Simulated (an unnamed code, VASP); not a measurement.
# Te2W (2H-WTe2 5 layers, 2H (AA')) in two plane-wave programs, part 2 of 2

Aim: how closely do two programs agree when they are given the same cell, functional and k mesh? Of the first pair: The structure shown is the start of the unnamed-code relaxation below; VASP solves that cell, so the two are compared at the walk's first step.

VASP 6.6.1 and the unnamed code.

So far: Starting point; the unnamed code: relaxation, PBE with D3(BJ).

## Step 3: VASP: single point, PBE with D3(BJ), start cell, pair 1

Level of this step: PBE with D3(BJ), no spin polarisation; plane waves and PAW (Te, W) (VASP).

The same cell, functional, mesh and smearing now go to VASP, with its own data sets.

Lines of VASP's logs that name or quote its potential files are left out.

Contents of INCAR:

```
SYSTEM = Te2W
PREC = Accurate
ENCUT = 520
EDIFF = 1E-06
NELM = 120
ISMEAR = -1
SIGMA = 0.05
LREAL = .FALSE.
ALGO = Normal
GGA = PE
IVDW = 12
NBANDS = 60
LASPH = .TRUE.
LORBIT = 11
LWAVE = .FALSE.
LCHARG = .FALSE.
ISIF = 2
LDIPOL = .TRUE.
IDIPOL = 3
DIPOL = 0.5 0.5 0.5
LVHAR = .TRUE.
GGA_COMPAT = .FALSE.
EFERMI = MIDGAP
NELMDL = -8
KPAR = 4
```

Contents of POSCAR:

```
Te2W
1.0
    3.5500000000      0.0000000000      0.0000000000
   -1.7750000000      3.0743900000      0.0000000000
    0.0000000000      0.0000000000     97.2181590000
Te W
10 5
Direct
    0.3333332791      0.6666665582      0.3296709208
    0.3333332791      0.6666665582      0.3706471339
    0.0000000000      0.0000000000      0.4045914097
    0.0000000000      0.0000000000      0.4455676228
    0.3333332791      0.6666665582      0.4795118986
    0.3333332791      0.6666665582      0.5204881117
    0.0000000000      0.0000000000      0.5544323875
    0.0000000000      0.0000000000      0.5954085903
    0.3333332791      0.6666665582      0.6293528661
    0.3333332791      0.6666665582      0.6703290792
    0.0000000000      0.0000000000      0.3501590274
    0.3333332791      0.6666665582      0.4250795163
    0.0000000000      0.0000000000      0.5000000051
    0.3333332791      0.6666665582      0.5749204837
    0.0000000000      0.0000000000      0.6498409726
```

Contents of KPOINTS:

```
Automatic mesh
0
Gamma
12 12 1
0 0 0
```

The projector-augmented-wave data sets are Te and W (PBE family, release 64).

On the command line:

```sh
> mpirun -np 4 vasp_std
```

Numbers of over 12 decimals in the logs are rounded to 6 here.

Output:

```text
[banner, memory and clock lines left out]
running    4 mpi-ranks, on    1 nodes
 distrk:  each k-point on    1 cores,    4 groups
 distr:  one band on    1 cores,    1 groups

 POSCAR found type information on POSCAR TeW
 POSCAR found :  2 types and      15 ions
 LDA part: xc-table for (Slater+PW92), standard interpolation
|                                                                             |
|           W    W    AA    RRRRR   N    N  II  N    N   GGGG   !!!           |
|           W    W   A  A   R    R  NN   N  II  NN   N  G    G  !!!           |
|           W    W  A    A  R    R  N N  N  II  N N  N  G       !!!           |
|           W WW W  AAAAAA  RRRRR   N  N N  II  N  N N  G  GGG   !            |
|           WW  WW  A    A  R   R   N   NN  II  N   NN  G    G                |
|           W    W  A    A  R    R  N    N  II  N    N   GGGG   !!!           |
|                                                                             |
|     One of the lattice vectors is very long (>50 A), but AMIN is rather     |
|     large. This can spoil convergence since charge sloshing might occur     |
|     along the long lattice vector. If problems with convergence are         |
|     observed, try to decrease AMIN to a smaller value (e.g. 0.01).          |
|     Note: This warning only applies if the self-consistency cycle is        |
|     used.                                                                   |
|                                                                             |

 POSCAR, INCAR and KPOINTS ok, starting setup
 FFT: planning ... GRIDC
 FFT: planning ... GRID_SOFT
 FFT: planning ... GRID
 WAVECAR not read
 entering main loop
       N       E                     dE             d eps       ncg     rms          rms(c)
DAV:   1     0.591711805076E+03    0.59171E+03   -0.28574E+04  2328   0.110E+03
DAV:   2    -0.156309328160E+02   -0.60734E+03   -0.58351E+03  3368   0.197E+02
DAV:   3    -0.954733398682E+02   -0.79842E+02   -0.78406E+02  2860   0.744E+01
DAV:   4    -0.999080702816E+02   -0.44347E+01   -0.43837E+01  3448   0.191E+01
DAV:   5    -0.100068877847E+03   -0.16081E+00   -0.15991E+00  3752   0.359E+00
DAV:   6    -0.100072643709E+03   -0.37659E-02   -0.37552E-02  3536   0.550E-01
DAV:   7    -0.100072805987E+03   -0.16228E-03   -0.16197E-03  3744   0.104E-01
DAV:   8    -0.100072813885E+03   -0.78971E-05   -0.78871E-05  3416   0.194E-02    0.355E+01
DAV:   9    -0.970951703113E+02    0.29776E+01   -0.22238E+01  3280   0.130E+01    0.175E+01
DAV:  10    -0.971500697566E+02   -0.54899E-01   -0.24404E+01  3060   0.148E+01    0.128E+01
DAV:  11    -0.955054870769E+02    0.16446E+01   -0.40305E+00  3028   0.675E+00    0.331E+00
DAV:  12    -0.954084084139E+02    0.97079E-01   -0.14033E+00  3124   0.317E+00    0.158E+00
DAV:  13    -0.953953381267E+02    0.13070E-01   -0.14354E-01  3140   0.134E+00    0.615E-01
DAV:  14    -0.953953793948E+02   -0.41268E-04   -0.54364E-03  3004   0.265E-01    0.406E-01
[...]
DAV:  28    -0.953947122289E+02   -0.69939E-05   -0.85973E-08  1356   0.116E-03    0.304E-03
DAV:  29    -0.953947216862E+02   -0.94573E-05   -0.11458E-07  1528   0.107E-03    0.121E-03
DAV:  30    -0.953947266926E+02   -0.50064E-05   -0.70108E-08  1340   0.960E-04    0.127E-03
DAV:  31    -0.953947336171E+02   -0.69245E-05   -0.92696E-08  1516   0.961E-04    0.122E-03
DAV:  32    -0.953947365135E+02   -0.28964E-05   -0.24887E-08  1416   0.413E-04    0.784E-04
DAV:  33    -0.953947379167E+02   -0.14032E-05    0.17908E-09  1280   0.252E-04    0.567E-04
DAV:  34    -0.953947393500E+02   -0.14333E-05   -0.61873E-09  1452   0.255E-04    0.228E-04
DAV:  35    -0.953947397987E+02   -0.44868E-06    0.11586E-08  1248   0.163E-04
   1 F= -.10248869E+03 E0= -.10248852E+03  d E =-.339070E-03
```

Hardware: 4 MPI ranks of Intel Xeon 6975P-C (Granite Rapids), shared host.

Parts of OUTCAR (step 3):

```text
ion  position               nearest neighbor table
   1  0.333  0.667  0.330-  11 2.86  11 2.86  11 2.86
   2  0.333  0.667  0.371-  11 2.86  11 2.86  11 2.86
   3  0.000  0.000  0.405-  12 2.86  12 2.86  12 2.86
   4  0.000  0.000  0.446-  12 2.86  12 2.86  12 2.86
   5  0.333  0.667  0.480-  13 2.86  13 2.86  13 2.86
   6  0.333  0.667  0.520-  13 2.86  13 2.86  13 2.86
   7  0.000  0.000  0.554-  14 2.86  14 2.86  14 2.86
   8  0.000  0.000  0.595-  14 2.86  14 2.86  14 2.86
   9  0.333  0.667  0.629-  15 2.86  15 2.86  15 2.86
  10  0.333  0.667  0.670-  15 2.86  15 2.86  15 2.86
  11  0.000  0.000  0.350-   2 2.86   1 2.86   2 2.86   2 2.86   1 2.86   1 2.86
  12  0.333  0.667  0.425-   4 2.86   3 2.86   4 2.86   4 2.86   3 2.86   3 2.86
  13  0.000  0.000  0.500-   5 2.86   6 2.86   5 2.86   5 2.86   6 2.86   6 2.86
  14  0.333  0.667  0.575-   7 2.86   7 2.86   7 2.86   8 2.86   8 2.86   8 2.86
  15  0.000  0.000  0.650-   9 2.86  10 2.86   9 2.86   9 2.86  10 2.86  10 2.86

  LATTYP: Found a hexagonal cell.
 ALAT       =     3.5500000000
 C/A-ratio  =    27.3853969014

 Subroutine GETGRP returns: Found 12 space group operations
 (whereof 12 operations were pure point group operations)

The static configuration has the point symmetry D_3h.

 Found     19 irreducible k-points:

   k-points           NKPTS =     19   k-points in BZ     NKDIM =     19   number of bands    NBANDS=     60

   dimension x,y,z NGX =    28 NGY =   28 NGZ =  750
   dimension x,y,z NGXF=    56 NGYF=   56 NGZF= 1500

   ENCUT  =  520.0 eV  38.22 Ry    6.18 a.u.   6.60  6.60180.76*2*pi/ulx,y,z

   NELECT =      90.0000    total number of electrons

 k-points in reciprocal lattice and weights: Automatic mesh
   0.00000000  0.00000000  0.00000000       0.007
   0.08333333 -0.00000000  0.00000000       0.042
   0.16666667 -0.00000000  0.00000000       0.042
   0.25000000  0.00000000  0.00000000       0.042
   0.33333333  0.00000000  0.00000000       0.042
   0.41666667 -0.00000000  0.00000000       0.042
   0.50000000  0.00000000  0.00000000       0.021
   0.08333333  0.08333333  0.00000000       0.042
   0.16666667  0.08333333  0.00000000       0.083
[...]
0.33333333  0.25000000  0.00000000       0.083
   0.33333333  0.33333333  0.00000000       0.014

 dipolmoment           0.000000      0.000000     -0.000017 electrons x Angstroem

 average (electrostatic) potential at core
       1 -94.6892       2 -94.7099       3 -94.7160       4 -94.7153       5 -94.7153
       6 -94.7154       7 -94.7155       8 -94.7163       9 -94.7101      10 -94.6894
      11 -46.3017      12 -46.2985      13 -46.2984      14 -46.2987      15 -46.3019

 E-fermi :   0.0117

 k-point     1 :       0.0000    0.0000    0.0000
  band No.  band energies     occupation
    ...
     41      -0.8276      2.00000
     42      -0.8275      2.00000
     43      -0.7879      2.00000
     44      -0.6868      2.00000
     45      -0.6369      2.00000
     46       2.4105      0.00000
     47       2.4105      0.00000
     48       2.4116      0.00000
     49       2.4116      0.00000
     50       2.4147      0.00000
    ...

 k-point     2 :       0.0833   -0.0000    0.0000
  band No.  band energies     occupation
    ...
     41      -0.9515      2.00000
     42      -0.7463      2.00000
     43      -0.7184      2.00000
     44      -0.6950      2.00000
     45      -0.6821      2.00000
     46       1.9932      0.00000
     47       2.0137      0.00000
     48       2.0376      0.00000
     49       2.0557      0.00000
     50       2.0679      0.00000
    ...

 k-point     3 :       0.1667   -0.0000    0.0000
  band No.  band energies     occupation
    ...
     41      -1.2601      2.00000
     42      -1.0067      2.00000
     43      -0.9481      2.00000
     44      -0.9146      2.00000
     45      -0.8988      2.00000
     46       1.1348      0.00000
     47       1.1933      0.00000
     48       1.2884      0.00000
     49       1.3778      0.00000
     50       1.4272      0.00000
    ...

 Edisp (eV)   -7.09395

  Total     -20.42470   -20.42470   -44.57830     0.00000     0.00000     0.00000
  in kB     -30.84123   -30.84122   -67.31307     0.00000     0.00000     0.00000
  external pressure =      -43.00 kB  Pullay stress =        0.00 kB

  energy-cutoff  :      520.00
  volume of cell :     1061.05
      direct lattice vectors                 reciprocal lattice vectors
     3.550000000  0.000000000  0.000000000     0.281690141  0.162633888  0.000000000
    -1.775000000  3.074390000  0.000000000     0.000000000  0.325267777  0.000000000
     0.000000000  0.000000000 97.218159000     0.000000000  0.000000000  0.010286144

 POSITION                                       TOTAL-FORCE (eV/Angst)
 -----------------------------------------------------------------------------------
      0.00000      2.04959     32.05000        -0.000000     -0.000000      2.181650
      0.00000      2.04959     36.03363         0.000000     -0.000000     -2.073221
      0.00000      0.00000     39.33363        -0.000000     -0.000000      2.094295
      0.00000      0.00000     43.31726        -0.000000     -0.000000     -2.092754
      0.00000      2.04959     46.61726         0.000000      0.000000      2.093665
      0.00000      2.04959     50.60090         0.000000      0.000000     -2.093665
      0.00000      0.00000     53.90090        -0.000000     -0.000000      2.092754
      0.00000      0.00000     57.88453        -0.000000     -0.000000     -2.094295
      0.00000      2.04959     61.18453         0.000000      0.000000      2.073221
      0.00000      2.04959     65.16816        -0.000000     -0.000000     -2.181650
      0.00000      0.00000     34.04182         0.000000     -0.000000     -0.021272
      0.00000      2.04959     41.32545        -0.000000      0.000000     -0.000874
      0.00000      0.00000     48.60908        -0.000000     -0.000000      0.000000
      0.00000      2.04959     55.89271        -0.000000      0.000000      0.000874
      0.00000      0.00000     63.17634         0.000000     -0.000000      0.021272
 -----------------------------------------------------------------------------------
    total drift:                               -0.000000      0.000618     -0.001267

  FREE ENERGIE OF THE ION-ELECTRON SYSTEM (eV)
  ---------------------------------------------------
  free  energy   TOTEN  =      -102.4886922146 eV

  energy  without entropy=     -102.4883531445  energy(sigma->0) =     -102.48852268

 vacuum level on the upper side and lower side of the slab         4.131         4.131

 total charge
# of ion       s       p       d       tot
------------------------------------------
    1        1.384   1.928   0.050   3.362
    2        1.387   1.920   0.053   3.361
    3        1.387   1.920   0.053   3.360
    4        1.388   1.920   0.053   3.360
    5        1.388   1.920   0.053   3.360
    6        1.388   1.920   0.053   3.360
    7        1.388   1.920   0.053   3.360
    8        1.387   1.920   0.053   3.360
    9        1.387   1.920   0.053   3.361
   10        1.384   1.928   0.050   3.362
   11        0.463   0.423   3.921   4.808
   12        0.464   0.423   3.923   4.810
   13        0.464   0.423   3.923   4.810
   14        0.464   0.423   3.923   4.810
   15        0.463   0.423   3.921   4.808
--------------------------------------------------
tot         16.187  21.329  20.137  57.654

[... 3 further parts left out ...]
```

## Step 4: Comparison

Known differences besides the potentials themselves: the unnamed code cuts the interaction across the vacuum, VASP repeats the sheet with a dipole correction (LDIPOL); the data sets hold 230 valence electrons in the unnamed code (on its default PAW (the set named soft_2) files) and 90 in VASP; the cutoff is 420 eV in the unnamed code and 520 eV in VASP. Total energies have different zeros and are not compared.

Forces on 8 of the 15 atoms, those with the largest forces and the largest differences (eV/Å; atoms numbered as in POSCAR):

```csv
atom,"unnamed code x, y, z","VASP x, y, z"
Te1,"0.000, 0.000, 2.107","0.000, 0.000, 2.182"
Te3,"0.000, 0.000, 2.023","0.000, 0.000, 2.094"
Te5,"0.000, 0.000, 2.022","0.000, 0.000, 2.094"
Te6,"0.000, 0.000, -2.022","0.000, 0.000, -2.094"
Te7,"0.000, 0.000, 2.021","0.000, 0.000, 2.093"
Te8,"0.000, 0.000, -2.023","0.000, 0.000, -2.094"
Te9,"0.000, 0.000, 2.002","0.000, 0.000, 2.073"
Te10,"0.000, 0.000, -2.107","0.000, 0.000, -2.182"
```

The forces differ by 34 meV/Å r.m.s., which is 3.4 % of the r.m.s. force of 0.993 eV/Å (both taken over all components). Where the cell holds vacuum, a pressure given here is an average over it and none of the material.

## Step 5: unnamed code: relaxation, PBE with D3(BJ)

This run makes the geometry at which the two programs are then compared.

The structure compared here is the end of the unnamed-code relaxation.

This is the run of step 2 again, met here at its other cell.

## Step 6: VASP: single point, PBE with D3(BJ), relaxed cell, pair 2

The same cell, functional, mesh and smearing now go to VASP, with its own data sets.

INCAR is that of step 3.

Contents of POSCAR:

```
Te2W
1.0
    3.5019286272      0.0000000000      0.0000000000
   -1.7509643136      3.0327591534      0.0000000000
    0.0000000000      0.0000000000     97.2181592161
Te W
10 5
Direct
    0.3333333333      0.6666666667      0.3399196115
    0.3333333333      0.6666666667      0.3774887677
    0.0000000000      0.0000000000      0.4105851072
    0.0000000000      0.0000000000      0.4481255206
    0.3333333333      0.6666666667      0.4812315141
    0.3333333333      0.6666666667      0.5187684859
    0.0000000000      0.0000000000      0.5518744794
    0.0000000000      0.0000000000      0.5894148928
    0.3333333333      0.6666666667      0.6225112323
    0.3333333333      0.6666666667      0.6600803885
    0.0000000000      0.0000000000      0.3586964190
    0.3333333333      0.6666666667      0.4293549775
    0.0000000000      0.0000000000      0.5000000000
    0.3333333333      0.6666666667      0.5706450225
    0.0000000000      0.0000000000      0.6413035810
```

KPOINTS is that of step 3.

On the command line:

```sh
> mpirun -np 4 vasp_std
```

Output:

```text
[banner, memory and clock lines left out]
running    4 mpi-ranks, on    1 nodes
[...]
LDA part: xc-table for (Slater+PW92), standard interpolation
 [... a notice as in an earlier step ...]

 POSCAR, INCAR and KPOINTS ok, starting setup
[...]
entering main loop
       N       E                     dE             d eps       ncg     rms          rms(c)
DAV:   1     0.633127621273E+03    0.63313E+03   -0.29015E+04  2328   0.110E+03
DAV:   2    -0.127456731208E+02   -0.64587E+03   -0.61911E+03  3360   0.204E+02
DAV:   3    -0.961811047993E+02   -0.83435E+02   -0.82032E+02  2904   0.770E+01
DAV:   4    -0.100543990834E+03   -0.43629E+01   -0.43161E+01  3416   0.194E+01
[...]
DAV:  28    -0.971333020537E+02   -0.90868E-05   -0.11443E-07  1588   0.845E-04    0.470E-04
DAV:  29    -0.971333064759E+02   -0.44223E-05   -0.53853E-08  1480   0.666E-04    0.152E-03
DAV:  30    -0.971333072957E+02   -0.81978E-06    0.39673E-09  1280   0.347E-04
   1 F= -.10485590E+03 E0= -.10485589E+03  d E =-.285674E-04
```

Parts of OUTCAR (step 6):

```text
 Edisp (eV)   -7.72259

  Total      -1.14472    -1.14472    -1.39258     0.00000     0.00000     0.00000
  in kB      -1.77630    -1.77630    -2.16091     0.00000     0.00000     0.00000
  external pressure =       -1.90 kB  Pullay stress =        0.00 kB

 POSITION                                       TOTAL-FORCE (eV/Angst)
 -----------------------------------------------------------------------------------
     -0.00000      2.02184     33.04636        -0.000000      0.000000      0.072466
     -0.00000      2.02184     36.69876         0.000000      0.000000     -0.067862
      0.00000      0.00000     39.91633         0.000000     -0.000000      0.067548
      0.00000      0.00000     43.56594         0.000000      0.000000     -0.066685
     -0.00000      2.02184     46.78444         0.000000     -0.000000      0.064858
     -0.00000      2.02184     50.43372         0.000000     -0.000000     -0.064858
      0.00000      0.00000     53.65222         0.000000      0.000000      0.066685
      0.00000      0.00000     57.30183         0.000000     -0.000000     -0.067548
     -0.00000      2.02184     60.51940         0.000000      0.000000      0.067862
     -0.00000      2.02184     64.17180        -0.000000      0.000000     -0.072466
      0.00000      0.00000     34.87181        -0.000000      0.000000     -0.000684
     -0.00000      2.02184     41.74110        -0.000000      0.000000     -0.000085
      0.00000      0.00000     48.60908        -0.000000      0.000000     -0.000000
     -0.00000      2.02184     55.47706        -0.000000      0.000000      0.000085
      0.00000      0.00000     62.34635        -0.000000      0.000000      0.000684
 -----------------------------------------------------------------------------------
    total drift:                                0.000000     -0.000000     -0.000000

  FREE ENERGIE OF THE ION-ELECTRON SYSTEM (eV)
  ---------------------------------------------------
  free  energy   TOTEN  =      -104.8559016157 eV

  energy  without entropy=     -104.8558730483  energy(sigma->0) =     -104.85588733

[... 1 part as in an earlier step ...]

[... 2 further parts left out ...]
[key lines of the parts left out:]
E-fermi :   0.1508
```

## Step 7: Comparison

What differs besides the data sets and the points named for the pairs above, as far as they apply: the data sets hold 230 valence electrons in the unnamed code (on its default PAW (the set named soft_2) files) and 90 in VASP. Total energies have different zeros and are not compared.

Compared:

```
              quantity  unnamed  VASP  difference
gap on the k mesh (eV)   0.853  0.850      +0.003
```

Forces on 7 of the 15 atoms, those with the largest forces and the largest differences (eV/Å; atoms numbered as in POSCAR):

```csv
atom,"unnamed code x, y, z","VASP x, y, z"
Te1,"0.000, 0.000, 0.001","0.000, 0.000, 0.072"
Te2,"0.000, 0.000, -0.001","0.000, 0.000, -0.068"
Te3,"0.000, 0.000, 0.000","0.000, 0.000, 0.068"
Te4,"0.000, 0.000, 0.000","0.000, 0.000, -0.067"
Te8,"0.000, 0.000, 0.000","0.000, 0.000, -0.068"
Te9,"0.000, 0.000, 0.001","0.000, 0.000, 0.068"
Te10,"0.000, 0.000, -0.001","0.000, 0.000, -0.072"
```

The forces differ by 32 meV/Å r.m.s., where the r.m.s. force is 0.001 eV/Å in the unnamed code and 0.032 eV/Å in VASP: the atoms lie near their places of rest in the unnamed code, so a percentage would say little (all taken over all components). A gap on the mesh is an upper bound, since the band edges may lie between its points; neither run holds spin-orbit coupling, which can move the band edges of a compound of W. Where the cell holds vacuum, a pressure given here is an average over it and none of the material.

## Step 8: Summary of results

```
r.m.s. force difference (single point, PBE with D3(BJ), start cell, pair 1)   : 3.4 % of the r.m.s. force
r.m.s. force difference (single point, PBE with D3(BJ), relaxed cell, pair 2) : 32 meV/Å
```

**Reading.** The r.m.s. force difference is 32 meV/Å (single point, PBE with D3(BJ), relaxed cell, pair 2), beyond the 12 meV/Å picked in this series as the mark of a large difference. The data sets hold unlike numbers of valence electrons (230 in the unnamed code and 90 in VASP), so part of the differences may come from the potentials. What causes the difference of the single point, PBE with D3(BJ), start cell, pair 1 pair stays open here. What causes the difference of the single point, PBE with D3(BJ), relaxed cell, pair 2 pair stays open here. How closely two codes agree says nothing of how well the functional describes the real material.

[Lines on the potential files, build, host, timing and source positions are cut from VASP's logs without a mark.]

[Logs are printed without paths, hosts, clocks, repeated set-up lines and the standing remarks that a program may print on its own settings, such as how far it seeks lower states.]

[Hosts, paths, dates, database ids (printed as entryN), source tags and the programs' standing remarks are cut or masked in the printed files.]

[VASP runs that did not converge can be left out without a line of their own.]
